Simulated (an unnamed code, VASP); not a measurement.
Two plane-wave programs on TlB

INCAR

```
PREC = Accurate
ENCUT = 520
EDIFF = 1E-6
ISMEAR = 0
SIGMA = 0.1
LREAL = F
LASPH = T
NELM = 60
ALGO = Normal
ISIF = 2
LWAVE = F
LCHARG = T
GGA = PE
LELF = T
LVHAR = T
NBANDS = 15
```

KPOINTS

```
regular mesh
0
Gamma
  6 6 6
```

File POSCAR:

```
TlB
1.0
    0.0000000000      2.9122838200      2.9122838200
    2.9122838200      0.0000000000      2.9122838200
    2.9122838200      2.9122838200      0.0000000000
Tl B
1 1
Direct
    0.7500000000      0.7500000000      0.7500000000
    0.0000000000      0.0000000000      0.0000000000
```

Input for the unnamed code:

```yaml
crystal:
  lattice:
    - [0.0, 2.91228382, 2.91228382]
    - [2.91228382, 0.0, 2.91228382]
    - [2.91228382, 2.91228382, 0.0]
  atoms:
    - { symbol: Tl, position: [0.75, 0.75, 0.75] }
    - { symbol: B, position: [0.0, 0.0, 0.0] }
basis:
  ecutwfc: 420
kpoints:
  mp_grid: { grid: [6, 6, 6] }
hamiltonian:
  xc: pbe
scf:
  occupations: { method: gaussian, width: 0.1 }
  lower_state_search: "off"
output:
  forces: true
  stress: true
  eigenvalues: true
```

Change from the starting cell: species swapped into the SiGe type (F-43m, No. 216).

Alike in both runs: task single point; functional PBE; k mesh 6 × 6 × 6; occupations gaussian, width 0.1 eV; no spin polarisation.

|  | VASP | unnamed code |
| --- | --- | --- |
| version | VASP 6.6.1 | unnamed code |
| potentials or method | VASP PAW PBE potentials, release 64 (Tl_d, B) | scalar-relativistic, plane waves, PAW |
| plane-wave cutoff (eV) | 520 | 420 |
| valence electrons in the cell | 16 | 16 |

VASP gave:

| Property | Result |
| --- | --- |
| gap on the k mesh at the Fermi level (eV) | none |
| pressure (GPa) | -5.7 |

Question: What did the unnamed code give for the same quantities?

Answer: gap on the k mesh at the Fermi level (eV): none; pressure (GPa): -5.6.

A gap of «none» marks a metal or a gap that the smearing closes.

The runs have no spin-orbit coupling, so splittings on Tl are missing.

Run times:

- unnamed code: 1 s of wall time on 1 thread of an Intel Xeon Platinum 8488C (Sapphire Rapids), started by `dft run input.yaml --threads 1 --pin off --max-ram 2048MiB --backend cpu --events-out ev --progress --plain --runs-dir out`.

Each run was timed once on a host shared with other jobs, which can slow it. A run may also have computed things that aren't shown. The unnamed code was a development build.
